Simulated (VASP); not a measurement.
Calculation: PBE GGA, VASP's PBE PAW potentials (set 64) (plane waves; VASP).

A VASP calculation is set up with these files.

File KPOINTS:
```
Automatic mesh
0
Gamma
4 4 4
0 0 0
```

**POSCAR**
```
SrTe
1
    0.0000000000     3.3944270000     3.3944270000
    3.3944270000     0.0000000000     3.3944270000
    3.3944270000     3.3944270000     0.0000000000
Sr Te
1 1
Direct
  0.0000000000   0.0000000000   0.0000000000
  0.5000000000   0.5000000000   0.5000000000
```

INCAR:
```
ALGO=Normal
EDIFF=1E-6
ENCUT=300
GGA=PE
ISIF=2
ISMEAR=0
LASPH=.TRUE.
LCHARG=.FALSE.
LMAXMIX=4
LREAL=.FALSE.
LWAVE=.FALSE.
NELM=100
PREC=Accurate
SIGMA=0.01
SYSTEM=SrTe
```

POTCAR, in this order: Sr_sv Te (PBE.64 set). Program: vasp_std.

Output of the run:

OSZICAR:
```
       N       E                     dE             d eps       ncg     rms          rms(c)
DAV:   1     0.523292913455E+02    0.52329E+02   -0.49233E+03   192   0.737E+02
DAV:   2    -0.520410289153E+01   -0.57533E+02   -0.53753E+02   232   0.166E+02
DAV:   3    -0.826332269167E+01   -0.30592E+01   -0.30481E+01   260   0.351E+01
DAV:   4    -0.835709636440E+01   -0.93774E-01   -0.93711E-01   276   0.671E+00
DAV:   5    -0.836015941806E+01   -0.30631E-02   -0.30627E-02   272   0.936E-01    0.137E+01
DAV:   6    -0.824456848014E+01    0.11559E+00   -0.22793E-01   236   0.260E+00    0.833E+00
DAV:   7    -0.825035699523E+01   -0.57885E-02   -0.25215E-01   276   0.304E+00    0.100E+00
DAV:   8    -0.824944016477E+01    0.91683E-03   -0.26706E-02   224   0.789E-01    0.251E-01
DAV:   9    -0.824979229296E+01   -0.35213E-03   -0.98535E-04   256   0.222E-01    0.733E-02
DAV:  10    -0.825001114229E+01   -0.21885E-03   -0.13425E-04   228   0.830E-02    0.252E-02
DAV:  11    -0.825005971292E+01   -0.48571E-04   -0.43999E-05   232   0.444E-02    0.205E-02
DAV:  12    -0.825005911806E+01    0.59486E-06   -0.19656E-06   232   0.882E-03
   1 F= -.82500591E+01 E0= -.82500591E+01  d E =-.280336E-15
```

OUTCAR:
```
------------------------ aborting loop because EDIFF is reached ----------------------------------------
  FORCE on cell =-STRESS in cart. coord.  units (eV):
  Direction    XX          YY          ZZ          XY          YZ          ZX
  --------------------------------------------------------------------------------------
  Total       -0.4174282     -0.4174282     -0.4174282     -0.0000000     -0.0000000      0.0000000
  in kB       -8.5499374     -8.5499374     -8.5499374     -0.0000000     -0.0000000      0.0000000
  external PRESSURE =      -8.5499374 kB  Pullay stress =       0.0000000 kB
  volume of cell :       78.22
      direct lattice vectors                 reciprocal lattice vectors
     0.000000000  3.394427000  3.394427000    -0.147300266  0.147300266  0.147300266
     3.394427000  0.000000000  3.394427000     0.147300266 -0.147300266  0.147300266
     3.394427000  3.394427000  0.000000000     0.147300266  0.147300266 -0.147300266
 POSITION                                       TOTAL-FORCE (eV/Angst)
 -----------------------------------------------------------------------------------
      0.00000      0.00000      0.00000         0.000000      0.000000      0.000000
      3.39443      3.39443      3.39443        -0.000000     -0.000000     -0.000000
 -----------------------------------------------------------------------------------
    total drift:                                0.000000      0.000000      0.000000
  FREE ENERGIE OF THE ION-ELECTRON SYSTEM (eV)
  ---------------------------------------------------
  free  energy   TOTEN  =        -8.2500591181 eV

  energy  without entropy=       -8.2500591181  energy(sigma->0) =       -8.25005912
```
(Selected blocks of OUTCAR.)

**OUTCAR**
```
 val. band max:        2.4636824220   @ k =   0.0000   0.0000   0.0000

 cond. band min:       4.2904234083   @ k =   0.5000   0.5000   0.0000


 Fermi energy:         2.5161920987

 k-point     1 :       0.0000    0.0000    0.0000
  band No.  band energies     occupation
      1     -32.3818      2.00000
      2     -14.3557      2.00000
      3     -14.3557      2.00000
      4     -14.3557      2.00000
      5      -7.3430      2.00000
      6       2.4637      2.00000
      7       2.4637      2.00000
      8       2.4637      2.00000
      9       5.0660      0.00000
     10       5.7719      0.00000
     11       5.7719      0.00000
     12       5.7719      0.00000

 k-point     2 :       0.2500    0.0000    0.0000
  band No.  band energies     occupation
      1     -32.3803      2.00000
      2     -14.4040      2.00000
      3     -14.3581      2.00000
      4     -14.3581      2.00000
      5      -7.0873      2.00000
      6       0.8289      2.00000
      7       1.8794      2.00000
      8       1.8794      2.00000
      9       5.6602      0.00000
     10       6.4625      0.00000
     11       6.4625      0.00000
     12       7.3547      0.00000

 k-point     3 :       0.5000    0.0000    0.0000
  band No.  band energies     occupation
      1     -32.3788      2.00000
      2     -14.4507      2.00000
      3     -14.3604      2.00000
      4     -14.3604      2.00000
      5      -6.8043      2.00000
      6      -0.1876      2.00000
      7       1.4630      2.00000
      8       1.4630      2.00000
      9       6.2724      0.00000
     10       7.5054      0.00000
     11       7.6918      0.00000
     12       7.6918      0.00000

 k-point     4 :       0.2500    0.2500    0.0000
  band No.  band energies     occupation
      1     -32.3798      2.00000
      2     -14.3945      2.00000
      3     -14.3688      2.00000
      4     -14.3688      2.00000
      5      -7.0721      2.00000
      6       0.7474      2.00000
...
```

At this cut-off the stress carries a Pulay error, which pulls relaxed volumes low.  Unless said otherwise, spin-orbit coupling is left out, though it shifts the bands of the heavy elements here.

The structure comes from a computed database's SrTe entry; how it stands against other phases isn't given here. The cell was not relaxed at this level. The run is one of a series of settings (KPOINTS 4×4×4 Γ-centred mesh against the base run), some of them coarse on purpose.
